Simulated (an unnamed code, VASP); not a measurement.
# Cross-check of TiC between VASP and the unnamed code, part 2 of 2

Aim: how closely do two programs agree when they are given the same cell, functional and k mesh? The cell is generated by rule, not measured, and may not be a known phase. The cell is taken from a series of runs on this material, whose earlier steps may have relaxed, scaled, displaced or heated it; both programs get it as it stands.

VASP 6.6.1 and the unnamed code.

So far. Step 3 (unnamed code: single point, PBEsol, pair 1): The run ends at a pressure of -0.02 GPa, with forces up to 0.72 eV/Å. Step 5 (VASP: single point, PBEsol, pair 2): The run ends at a pressure of 0.30 GPa, with forces up to 1.2 eV/Å.

The structure was built from a prototype and need not be the compound's stable phase.

## Step 6: unnamed code: single point, PBEsol, pair 2

Level of this step: the unnamed code beside VASP: Kohn-Sham DFT, plane waves, PBEsol (unnamed code).

The same cell, functional, mesh and smearing now go to the unnamed code, which takes its cutoff from its data sets.

The cell is taken from a series of runs on this material, whose earlier steps may have relaxed, scaled, displaced or heated it; both programs get it as it stands.

Input file input.yaml:

```yaml
crystal:
  lattice:
    - [2.6818219351, 0.0, 0.0]
    - [0.0, 2.6818219351, 0.0]
    - [0.0, 0.0, 5.3636438702]
  atoms:
    - { symbol: Ti, position: [0.0210933253, 0.0210933253, 0.0] }
    - { symbol: Ti, position: [-0.0210933253, -0.0210933253, 0.5] }
    - { symbol: C, position: [0.5, 0.5, 0.25] }
    - { symbol: C, position: [0.5, 0.5, 0.75] }
kpoints:
  mp_grid: { grid: [14, 14, 8] }
hamiltonian:
  xc: pbesol
scf:
  occupations: { method: methfessel_paxton, width: 0.15 }
output:
  forces: true
  stress: true
  eigenvalues: true
```

The run is started by

```console
dft run input.yaml --threads 4 --pin off --max-ram 7168MiB --backend cpu --events-out ev --progress --plain --runs-dir out
```

Numbers of over 12 decimals in the logs are rounded to 6 here.

The log of the run:

```text
[...]
Crystal: 4 atoms, lattice volume = 38.576 Å³
Basis set: ecut = 420 eV, 757 PW (Γ), exchange–correlation on 36×36×72 points (8 copies of the dense FFT grid, shifted against one another)
Bands: 20, of which v1, the nominal top of the filled ones, is band 16 counted from 1 (15 counted from 0)
Symmetry: 8 space group operations
[...]
k-points: 285 of 1568
[...]
--- Band table (eV; the first three rows and the last of 285) ---
  k-point 0: bands = [... 12 lower, 14.2603, 14.9165, 14.9435, 15.0464, 17.4145, 17.4553, 17.6066, 19.2924]
  k-point 1: bands = [... 12 lower, 14.2496, 14.9809, 15.0064, 15.0162, 17.2050, 17.3934, 17.4318, 19.3645]
  k-point 2: bands = [... 12 lower, 14.3148, 14.8966, 15.1569, 15.2250, 16.7548, 16.9406, 17.4806, 19.3860]
  k-point 284: bands = [... 12 lower, 11.3088, 11.3088, 14.3862, 14.3862, 17.4195, 17.4195, 19.8317, 19.8317]
[key lines of the parts left out:]
SCF converged after 6 iterations
Free energy (F): -5440.267801 eV
Fermi energy:    15.928049 eV
P = ⅓ Tr σ = 0.0781 GPa (0.781 kbar)
```

Run time: 2.9 s. Hardware: 4 threads of Arm Neoverse V1, shared host; peak memory 0.46 GiB.

The run ends at a pressure of 0.08 GPa, with forces up to 1.2 eV/Å.

## Step 7: Side by side

Both answers:

| quantity | unnamed code | VASP | difference |
| --- | --- | --- | --- |
| pressure (GPa) | 0.08 | 0.30 | -0.23 |

Forces (eV/Å; atoms numbered as in POSCAR):

| atom | unnamed code x, y, z | VASP x, y, z |
| --- | --- | --- |
| Ti1 | 0.846, 0.846, 0.000 | 0.845, 0.845, 0.000 |
| Ti2 | -0.846, -0.846, 0.000 | -0.845, -0.845, 0.000 |
| C3 | 0.000, 0.000, 0.000 | 0.000, 0.000, 0.000 |
| C4 | 0.000, 0.000, 0.000 | 0.000, 0.000, 0.000 |

The forces differ by 0.7 meV/Å r.m.s., which is 0.1 % of the r.m.s. force of 0.488 eV/Å (both taken over all components).

## Step 8: VASP: single point, PBEsol, pair 3

With cell and atoms fixed, the geometry can't cause a difference; cores, projectors, grids and the points listed under the comparison can.

Input file INCAR:

```
SYSTEM = TiC
PREC = Accurate
ENCUT = 600
EDIFF = 1E-06
NELM = 120
ISMEAR = 1
SIGMA = 0.15
LREAL = .FALSE.
ALGO = Normal
GGA = PS
NBANDS = 22
LASPH = .TRUE.
LORBIT = 11
LWAVE = .FALSE.
LCHARG = .FALSE.
ISIF = 2
GGA_COMPAT = .FALSE.
KPAR = 2
```

Input file POSCAR:

```
TiC
1.0
    2.6818219351      0.0000000000      0.0000000000
    0.0000000000      2.6818219351      0.0000000000
    0.0000000000      0.0000000000      5.3636438702
Ti C
2 2
Direct
    0.0369133193      0.0369133193      0.0000000000
    0.9630866807      0.9630866807      0.5000000000
    0.5000000000      0.5000000000      0.2500000000
    0.5000000000      0.5000000000      0.7500000000
```

Input file KPOINTS:

```
Automatic mesh
0
Gamma
14 14 8
0 0 0
```

The projector-augmented-wave data sets are Ti_sv and C (PBE family, release 64).

The run is started by

```console
mpirun -np 2 vasp_std
```

The log of the run:

```text
[... set-up lines as in an earlier step ...]
 entering main loop
       N       E                     dE             d eps       ncg     rms          rms(c)
DAV:   1     0.355757511187E+03    0.35576E+03   -0.16803E+04 12548   0.196E+03
DAV:   2     0.417738053523E+00   -0.35534E+03   -0.34190E+03 12856   0.529E+02
DAV:   3    -0.438603395656E+02   -0.44278E+02   -0.41210E+02 22620   0.150E+02
DAV:   4    -0.456375694761E+02   -0.17772E+01   -0.17636E+01 15620   0.305E+01
[...]
DAV:  14    -0.352133830274E+02    0.29624E-05   -0.36576E-05 17690   0.442E-02    0.822E-03
DAV:  15    -0.352133818913E+02    0.11361E-05   -0.32029E-06 13540   0.135E-02    0.226E-03
DAV:  16    -0.352133818197E+02    0.71589E-07   -0.26447E-07  8640   0.616E-03
   1 F= -.35213382E+02 E0= -.35213307E+02  d E =-.223434E-03
```

From OUTCAR (step 8):

```text
  Total        0.4925511      0.4925511     -0.4571586      0.0060775      0.0000000      0.0000000
  in kB       20.4570052     20.4570052    -18.9870592      0.2524163      0.0000000      0.0000000
  external PRESSURE =       7.3089837 kB  Pullay stress =       0.0000000 kB

 POSITION                                       TOTAL-FORCE (eV/Angst)
 -----------------------------------------------------------------------------------
      0.09899      0.09899      0.00000         1.021205      1.021205     -0.000000
      2.58283      2.58283      2.68182        -1.021205     -1.021205     -0.000000
      1.34091      1.34091      1.34091         0.000000     -0.000000     -0.000000
      1.34091      1.34091      4.02273        -0.000000     -0.000000      0.000000
 -----------------------------------------------------------------------------------
    total drift:                                0.000000      0.000000      0.000000

  FREE ENERGIE OF THE ION-ELECTRON SYSTEM (eV)
  ---------------------------------------------------
  free  energy   TOTEN  =       -35.2133818197 eV

  energy  without entropy=      -35.2131583854  energy(sigma->0) =      -35.21330734

[... 2 parts as in an earlier step ...]

[... 1 further part left out ...]
[key lines of the parts left out:]
E-fermi :  10.3978
```

The run ends at a pressure of 0.73 GPa, with forces up to 1.4 eV/Å.

## Step 9: unnamed code: single point, PBEsol, pair 3

The same cell, functional, mesh and smearing now go to the unnamed code, which takes its cutoff from its data sets.

The cell is taken from a series of runs on this material, whose earlier steps may have relaxed, scaled, displaced or heated it; both programs get it as it stands.

input.yaml, the sections that differ from step 6:

```yaml
crystal:
  lattice:
    - [2.6818219351, 0.0, 0.0]
    - [0.0, 2.6818219351, 0.0]
    - [0.0, 0.0, 5.3636438702]
  atoms:
    - { symbol: Ti, position: [0.0369133193, 0.0369133193, 0.0] }
    - { symbol: Ti, position: [-0.0369133193, -0.0369133193, 0.5] }
    - { symbol: C, position: [0.5, 0.5, 0.25] }
    - { symbol: C, position: [0.5, 0.5, 0.75] }
# kpoints, hamiltonian, scf, output: as in step 6
```

The run is started by

```console
dft run input.yaml --threads 4 --pin off --max-ram 7168MiB --backend cpu --events-out ev --progress --plain --runs-dir out
```

The log of the run:

```text
[...]
Crystal: 4 atoms, lattice volume = 38.576 Å³
Basis set: ecut = 420 eV, 757 PW (Γ), exchange–correlation on 36×36×72 points (8 copies of the dense FFT grid, shifted against one another)
Bands: 20, of which v1, the nominal top of the filled ones, is band 16 counted from 1 (15 counted from 0)
Symmetry: 8 space group operations
[...]
k-points: 285 of 1568
[...]
--- Band table (eV; the first three rows and the last of 285) ---
  k-point 0: bands = [... 12 lower, 14.3280, 14.8257, 14.9268, 15.0179, 17.3155, 17.4449, 17.8682, 19.1635]
  k-point 1: bands = [... 12 lower, 14.2512, 14.7905, 14.9937, 15.1091, 17.1019, 17.4376, 17.6400, 19.2901]
  k-point 2: bands = [... 12 lower, 14.2707, 14.6953, 15.1509, 15.3578, 16.6481, 17.1757, 17.5287, 19.3810]
  k-point 284: bands = [... 12 lower, 11.3360, 11.3360, 14.2926, 14.2926, 17.4549, 17.4549, 19.8350, 19.8350]
[key lines of the parts left out:]
SCF converged after 6 iterations
Free energy (F): -5440.430371 eV
Fermi energy:    15.964344 eV
P = ⅓ Tr σ = 0.5133 GPa (5.133 kbar)
```

Run time: 2.9 s. Hardware: 4 threads of Arm Neoverse V1, shared host; peak memory 0.47 GiB.

The run ends at a pressure of 0.51 GPa, with forces up to 1.4 eV/Å.

## Step 10: Comparison

The two programs side by side:

| quantity | unnamed code | VASP | difference |
| --- | --- | --- | --- |
| pressure (GPa) | 0.51 | 0.73 | -0.22 |

Forces (eV/Å; atoms numbered as in POSCAR):

| atom | unnamed code x, y, z | VASP x, y, z |
| --- | --- | --- |
| Ti1 | 1.023, 1.023, 0.000 | 1.021, 1.021, 0.000 |
| Ti2 | -1.023, -1.023, 0.000 | -1.021, -1.021, 0.000 |
| C3 | 0.000, 0.000, 0.000 | 0.000, 0.000, 0.000 |
| C4 | 0.000, 0.000, 0.000 | 0.000, 0.000, 0.000 |

The forces differ by 1.0 meV/Å r.m.s., which is 0.2 % of the r.m.s. force of 0.590 eV/Å (both taken over all components).

## Step 11: What came out

| Item | Value |
| --- | --- |
| r.m.s. force difference (single point, PBEsol, pair 1) | 0.12 % of the r.m.s. force |
| r.m.s. force difference (single point, PBEsol, pair 2) | 0.14 % of the r.m.s. force |
| r.m.s. force difference (single point, PBEsol, pair 3) | 0.18 % of the r.m.s. force |

In words: The r.m.s. force difference is 0.18 % of the r.m.s. force (single point, PBEsol, pair 3), within the 3 % picked in this series as the mark of a large difference. 4 further pairs of this series are not shown here. How closely two codes agree says nothing of how well the functional describes the real material.

[Lines on the potential files, build, host, timing and source positions are cut from VASP's logs without a mark.]

[Logs are printed without paths, hosts, clocks, repeated set-up lines and the standing remarks that a program may print on its own settings, such as how far it seeks lower states.]

[Hosts, paths, dates, database ids (printed as entryN), source tags and the programs' standing remarks are cut or masked in the printed files.]

[VASP runs that did not converge can be left out without a line of their own.]
